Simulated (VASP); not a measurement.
# Sb2Te2I (a cell with a defect) in VASP: single point with r2SCAN

Aim: the single point of Sb2Te2I (a cell with a defect) with r2SCAN.

All numbers are computed with VASP 6.6.1; they aren't measurements. Logs are shortened: lines on timing, memory, paths and dates and some standing lists are left out, and cuts for length are marked.

## Step 1: The crystal as given

The cell holds a defect, 5 atoms: a = 7.261 Å, b = 6.926 Å, c = 4.226 Å, α = 72.93°, β = 105.39°, γ = 86.25°.

The cell was built by a generator and needn't be a form met in nature.

## Step 2: Single point, r2SCAN, collinear spin, zero start

File POSCAR:

```
Sb2Te2I
1.0
    7.2614150000      0.0282800000      0.0154430000
    0.4227480000      5.7499910000      3.8380120000
   -1.1259070000     -1.0499210000      3.9359580000
Sb Te I
2 2 1
Direct
    0.7678810000      0.4929580000      0.6789430000
    0.2475270000      0.4609100000      0.3621800000
    0.0455540000      0.2555220000      0.9309850000
    0.8831030000      0.7409050000      0.0878600000
    0.3398720000      0.7845370000      0.7279500000
```

File INCAR.step1:

```
SYSTEM = Sb2Te2I
ALGO = Normal ; EDIFF = 1E-4
ENCUT = 520 ; GGA = PE
ISMEAR = -1 ; ISPIN = 2
LASPH = .TRUE. ; LCHARG = .FALSE.
LREAL = .FALSE. ; LWAVE = .TRUE.
MAGMOM = 0 0 0 0 0 ; NBANDS = 26
NELM = 150 ; PREC = Accurate
SIGMA = 0.1
```

File INCAR.step2:

```
SYSTEM = Sb2Te2I
ALGO = Normal ; EDIFF = 1E-6
ENCUT = 520 ; ISIF = 2
ISMEAR = -1 ; ISPIN = 2
ISTART = 1 ; LASPH = .TRUE.
LCHARG = .TRUE. ; LELF = .TRUE.
LMIXTAU = .TRUE. ; LORBIT = 11
LREAL = .FALSE. ; LVHAR = .TRUE.
LWAVE = .FALSE. ; MAGMOM = 0 0 0 0 0
METAGGA = R2SCAN ; NBANDS = 26
NELM = 150 ; PREC = Accurate
SIGMA = 0.1
```

File KPOINTS:

```
Automatic mesh
0
Gamma
  3 3 5
  0 0.5 0.5
```

Potentials or basis: VASP PAW PBE potentials, release 64 (Sb, Te, I).

On the command line:

```console
cat potpaw_PBE.64/Sb/POTCAR potpaw_PBE.64/Te/POTCAR potpaw_PBE.64/I/POTCAR > POTCAR
cp INCAR.step1 INCAR
mpirun -np 1 vasp_std > vasp.out
cp INCAR.step2 INCAR
mpirun -np 1 vasp_std > vasp.out
```

OUTCAR:

```text
SYSTEM = Sb2Te2I
   EDIFF = 1E-6
   ENCUT = 520
   ISIF = 2
   ISMEAR = -1
   ISPIN = 2
   ISTART = 1
   LASPH = .TRUE.
   LORBIT = 11
   LREAL = .FALSE.
   METAGGA = R2SCAN
   NELM = 150
   PREC = Accurate

 ion  position               nearest neighbor table
   1  0.768  0.493  0.679-   3 2.30   4 2.79   4 2.94   2 3.70
   2  0.248  0.461  0.362-   3 2.81   4 2.91   5 3.09   3 3.18   5 3.21   1 3.70
   3  0.046  0.256  0.931-   1 2.30   2 2.81   2 3.18
   4  0.883  0.741  0.088-   1 2.79   2 2.91   1 2.94
   5  0.340  0.785  0.728-   2 3.09   2 3.21

  LATTYP: Found a triclinic cell.
 ALAT       =     6.9261423956
 B/A-ratio  =     1.4954635926
 C/A-ratio  =     0.6101980036
 COS(alpha) =     0.0102490610
 COS(beta)  =     0.2935644542
 COS(gamma) =     0.7145720033

  Lattice vectors:

 A1 = (  -0.4227480000,  -5.7499910000,  -3.8380120000)
 A2 = (  -7.6841630000,  -5.7782710000,  -3.8534550000)
 A3 = (   1.1259070000,   1.0499210000,  -3.9359580000)

Analysis of symmetry for initial positions (statically):
=====================================================================
 Subroutine PRICEL returns:
 Original cell was already a primitive cell.

 Routine SETGRP: Setting up the symmetry group for a
 triclinic supercell.

 Subroutine GETGRP returns: Found  1 space group operations
 (whereof  1 operations were pure point group operations)
 out of a pool of  2 trial point group operations.

The static configuration has the point symmetry C_1 .

Analysis of symmetry for dynamics (positions and initial velocities):
=====================================================================
 Subroutine PRICEL returns:
 Original cell was already a primitive cell.

 Routine SETGRP: Setting up the symmetry group for a
 triclinic supercell.

 Subroutine GETGRP returns: Found  1 space group operations
 (whereof  1 operations were pure point group operations)
 out of a pool of  2 trial point group operations.

The dynamic configuration has the point symmetry C_1 .

Analysis of structural, dynamic, and magnetic symmetry:
=====================================================================
 Subroutine PRICEL returns:
 Original cell was already a primitive cell.

 Routine SETGRP: Setting up the symmetry group for a
 triclinic supercell.

 Subroutine GETGRP returns: Found  1 space group operations
 (whereof  1 operations were pure point group operations)
 out of a pool of  2 trial point group operations.

The overall configuration has the point symmetry C_1 .

 Subroutine INISYM returns: Found  1 space group operations
 (whereof  1 operations are pure point group operations),
 and found     1 'primitive' translations

----------------------------------------------------------------------------------------

                                     Primitive cell

  volume of cell :     193.5229

  direct lattice vectors                    reciprocal lattice vectors
     7.261415000  0.028280000  0.015443000     0.137768387 -0.030927421  0.031159642
     0.422748000  5.749991000  3.838012000    -0.000658955  0.147775883  0.039230876
    -1.125907000 -1.049921000  3.935958000     0.000102013 -0.143977146  0.215690876

  length of vectors
     7.261486490  6.926142396  4.226318263     0.144594457  0.152896068  0.259329873

  position of ions in fractional coordinates (direct lattice)
     0.767881000  0.492958000  0.678943000
     0.247527000  0.460910000  0.362180000
     0.045554000  0.255522000  0.930985000
     0.883103000  0.740905000  0.087860000
     0.339872000  0.784537000  0.727950000

  ion indices of the primitive-cell ions
   primitive index   ion index
                 1           1
                 2           2
                 3           3
                 4           4
                 5           5

----------------------------------------------------------------------------------------

 KPOINTS: Automatic mesh

Automatic generation of k-mesh.
 Grid dimensions read from file:
 generate k-points for:    3    3    5

 Generating k-lattice:

  Cartesian coordinates                     Fractional coordinates (reciprocal lattice)
     0.045922796 -0.010309140  0.010386547     0.333333333  0.000000000  0.000000000
    -0.000219652  0.049258628  0.013076959     0.000000000  0.333333333  0.000000000
     0.000020403 -0.028795429  0.043138175    -0.000000000  0.000000000  0.200000000

  Length of vectors
     0.048198152  0.050965356  0.051865975

  Shift w.r.t. Gamma in fractional coordinates (k-lattice)
     0.000000000  0.500000000  0.500000000

 Subroutine IBZKPT returns following result:
 ===========================================

 Found     23 irreducible k-points:

 Following reciprocal coordinates:
            Coordinates               Weight
 -0.000000  0.166667  0.100000      2.000000
  0.333333  0.166667  0.100000      2.000000
 -0.333333  0.166667  0.100000      2.000000
 -0.000000  0.500000  0.100000      2.000000
  0.333333  0.500000  0.100000      2.000000
 -0.333333  0.500000  0.100000      2.000000
[... 15 lines left out ...]
 -0.000000  0.500000  0.500000      1.000000
  0.333333  0.500000  0.500000      2.000000
   k-points           NKPTS =     23   k-points in BZ     NKDIM =     23   number of bands    NBANDS=     26
   number of dos      NEDOS =    301   number of ions     NIONS =      5
   total plane-waves  NPLWV =  93312
   dimension x,y,z NGX =    54 NGY =   54 NGZ =   32
   dimension x,y,z NGXF=   108 NGYF=  108 NGZF=   64
   ions per type =               2   2   1
   NGX,Y,Z   is equivalent  to a cutoff of  12.36, 12.96, 12.59 a.u.
   NGXF,Y,Z  is equivalent  to a cutoff of  24.73, 25.92, 25.17 a.u.
 SYSTEM =  Sb2Te2I
   PREC   = accura    normal or accurate (medium, high low for compatibility)
   ISTART =      1    job   : 0-new  1-cont  2-samecut
   ICHARG =      0    charge: 1-file 2-atom 10-const
   ISPIN  =      2    spin polarized calculation?
   LNONCOLLINEAR =      F non collinear calculations
   LSORBIT =      F    spin-orbit coupling
   LASPH  =      T    aspherical Exc in radial PAW
   ENCUT  =  520.0 eV  38.22 Ry    6.18 a.u.  13.50 12.88  7.86*2*pi/ulx,y,z
   NELM   =    150;   NELMIN=  2; NELMDL=  0     # of ELM steps
   EDIFF  = 0.1E-05   stopping-criterion for ELM
   LREAL  =      F    real-space projection
   EDIFFG = 0.1E-04   stopping-criterion for IOM
   NSW    =      0    number of steps for IOM
   IBRION =     -1    ionic relax: 0-MD 1-quasi-New 2-CG
   NFREE  =      0    steps in history (QN), initial steepest desc. (CG)
   ISIF   =      2    stress and relaxation
   ISYM   =      2    0-nonsym 1-usesym 2-fastsym
   POTIM  = 0.5000    time-step for ionic-motion
   TEBEG  =    0.0;   TEEND  =   0.0 temperature during run
   PSTRESS=    0.0 pullay stress
   NELECT =      29.0000    total number of electrons
   NUPDOWN=      -1.0000    fix difference up-down
   EMIN   =  10.00;   EMAX   =-10.00  energy-range for DOS
   EFERMI =   0.00;   METHOD = LEGACY
   ISMEAR =    -1;   SIGMA  =   0.10  broadening in eV -4-tet -1-fermi 0-gaus
   EFERMI_NEDOS =   21; number of points for ismear=-14 and -15
   IALGO  =     38    algorithm
   IMIX   =      4    mixing-type and parameters
     AMIX     =   0.40;   BMIX     =  1.00
     AMIX_MAG =   1.60;   BMIX_MAG =  1.00
  volume/ion in A,a.u.               =      38.70       261.19
  Fermi-wavevector in a.u.,A,eV,Ry     =   0.869554  1.643219 10.287702  0.756125
  Thomas-Fermi vector in A             =   1.988393
   LORBIT       =     11    0 simple, 1 ext, 2 COOP (PROOUT), +10 PAW based schemes
   METAGGA = R2SCAN    functional components
   LHFCALC =     F    Hartree Fock is set to
   AEXX    =    0.0000 exact exchange contribution
   IVDW    =     0    specifies the selected vdW correction
   LEPSILON=     F    determine dielectric tensor
   LRPA    =     F    only Hartree local field effects (RPA)
 spin polarized calculation
  energy-cutoff  :      520.00
  volume of cell :      193.52
 maximum number of plane-waves:      5232
 NGX is ok and might be reduce to    54
   NGX = 27   NGY = 25   NGZ = 15

 number of electron      28.9999998 magnetization      -0.0000007

 number of electron      28.9999998 magnetization       0.0000003

 Free energy of the ion-electron system (eV)
  ---------------------------------------------------
  ext. energy  EPLUGINS =         0.00000000
  ---------------------------------------------------
  free energy    TOTEN  =      -124.79985110 eV

  energy without entropy =     -124.69990984  energy(sigma->0) =     -124.74988047

 E-fermi :   4.9545     XC(G=0):  -8.5417

 val. band max:        4.9381429219   @ k =  -0.3333   0.5000   0.3000
 cond. band min:       4.9899973128   @ k =   0.3333  -0.1667   0.1000
 fundamental gap:      0.0518543909
 Fermi energy:         4.9545232081

 spin component 1

 k-point     1 :      -0.0000    0.1667    0.1000
  band No.  band energies     occupation
      1     -10.1873      1.00000
      2      -8.7821      1.00000
      3      -7.3507      1.00000
      4      -5.4647      1.00000
      5      -3.4408      1.00000
      6      -0.6264      1.00000
[... 18 lines left out ...]
     25      11.5716      0.00000
     26      11.8792      0.00000

 k-point     2 :       0.3333    0.1667    0.1000
  band No.  band energies     occupation
      1     -10.1102      1.00000
      2      -8.8864      1.00000
      3      -7.4108      1.00000
      4      -5.5813      1.00000
      5      -3.0917      1.00000
      6      -0.2715      1.00000
[... 18 lines left out ...]
     25      11.5316      0.00000
[... 579 lines left out ...]
     25      11.6099      0.00000
     26      12.5830      0.00000

 k-point    23 :       0.3333    0.5000    0.5000
  band No.  band energies     occupation
      1      -9.2968      1.00000
      2      -8.5727      1.00000
      3      -7.6474      1.00000
      4      -5.2087      1.00000
      5      -4.2533      1.00000
      6      -1.0830      1.00000
[... 18 lines left out ...]
     25      12.2616      0.00000
     26      12.5690      0.00000
 Fermi energy:         4.9545232081

 spin component 2

 k-point     1 :      -0.0000    0.1667    0.1000
  band No.  band energies     occupation
      1     -10.1873      1.00000
      2      -8.7821      1.00000
      3      -7.3507      1.00000
      4      -5.4647      1.00000
      5      -3.4408      1.00000
      6      -0.6264      1.00000
[... 18 lines left out ...]
     25      11.5716      0.00000
     26      11.8792      0.00000

 k-point     2 :       0.3333    0.1667    0.1000
  band No.  band energies     occupation
      1     -10.1102      1.00000
      2      -8.8864      1.00000
      3      -7.4108      1.00000
      4      -5.5813      1.00000
      5      -3.0917      1.00000
      6      -0.2715      1.00000
[... 18 lines left out ...]
     25      11.5316      0.00000
[... 579 lines left out ...]
     25      11.6099      0.00000
     26      12.5830      0.00000

 k-point    23 :       0.3333    0.5000    0.5000
  band No.  band energies     occupation
      1      -9.2968      1.00000
      2      -8.5727      1.00000
      3      -7.6474      1.00000
      4      -5.2087      1.00000
      5      -4.2533      1.00000
      6      -1.0830      1.00000
[... 18 lines left out ...]
     25      12.2616      0.00000
     26      12.5690      0.00000

------------------------ aborting loop because EDIFF is reached ----------------------------------------

  FORCE on cell =-STRESS in cart. coord.  units (eV):
  Direction    XX          YY          ZZ          XY          YZ          ZX
  --------------------------------------------------------------------------------------
  -------------------------------------------------------------------------------------
  Total       13.1085135     13.3167228      6.2935081     -8.8699089     -0.2637935      0.5487388
  in kB      108.5254886    110.2492548     52.1040042    -73.4340471     -2.1839482      4.5430133
  external PRESSURE =      90.2929159 kB  Pullay stress =       0.0000000 kB

 VOLUME and BASIS-vectors are now :
 -----------------------------------------------------------------------------
  energy-cutoff  :      520.00
  volume of cell :      193.52
      direct lattice vectors                 reciprocal lattice vectors
     7.261415000  0.028280000  0.015443000     0.137768387 -0.030927421  0.031159642
     0.422748000  5.749991000  3.838012000    -0.000658955  0.147775883  0.039230876
    -1.125907000 -1.049921000  3.935958000     0.000102013 -0.143977146  0.215690876

 POSITION                                       TOTAL-FORCE (eV/Angst)
 -----------------------------------------------------------------------------------
      5.01987      2.14338      4.57613        -6.702541      5.642333     -0.474829
      1.58446      2.27697      3.19833         0.086403      0.305424      0.756813
     -0.60939      0.49308      4.64572         6.136310     -6.624848     -0.525084
      6.62687      4.19293      3.20305         0.398652      0.394936      0.143531
      1.98001      3.75640      5.88149         0.081176      0.282155      0.099568
 -----------------------------------------------------------------------------------
    total drift:                               -0.000750     -0.000264      0.000134

  FREE ENERGIE OF THE ION-ELECTRON SYSTEM (eV)
  ---------------------------------------------------
  free  energy   TOTEN  =      -124.7998511040 eV

  energy  without entropy=     -124.6999098380  energy(sigma->0) =     -124.74988047

 total charge

# of ion       s       p       d       tot
------------------------------------------
    1        1.217   1.265   0.075   2.556
    2        1.258   1.006   0.048   2.313
    3        1.408   2.141   0.073   3.622
    4        1.414   1.945   0.043   3.402
    5        1.524   2.784   0.017   4.325
--------------------------------------------------
tot          6.821   9.140   0.256  16.217

 magnetization (x)

# of ion       s       p       d       tot
------------------------------------------
    1        0.000   0.000   0.000   0.000
    2        0.000   0.000   0.000   0.000
    3        0.000  -0.000   0.000  -0.000
    4        0.000   0.000   0.000   0.000
    5        0.000   0.000   0.000   0.000
--------------------------------------------------
tot          0.000   0.000   0.000   0.000
```

It took 6.2 min on 1 thread of Intel Xeon 6975P-C (Granite Rapids), shared host; peak memory 0.53 GiB.

Results:

| Property | Result |
| --- | --- |
| Free energy | -124.7999 eV |
| Pressure | 9.0 GPa |
| Largest force | 9.045 eV/Å |
| Band gap on the k mesh | none (metal or under the smearing width) |
| Net moment | 0.00 μB per cell |
| Valence electrons inside the program's atomic spheres | Sb 2.56, 2.31; Te 3.62, 3.40; I 4.33 |

Forces in eV/Å, atoms in the order of the input:
```
Sb  -6.703  5.642 -0.475
Sb   0.086  0.305  0.757
Te   6.136 -6.625 -0.525
Te   0.399  0.395  0.144
I    0.081  0.282  0.100
```

Caveat: the PAW data sets were made with another functional, which shifts forces and pressure a little. The run has no spin-orbit coupling, so splittings on I, Sb, Te are missing.
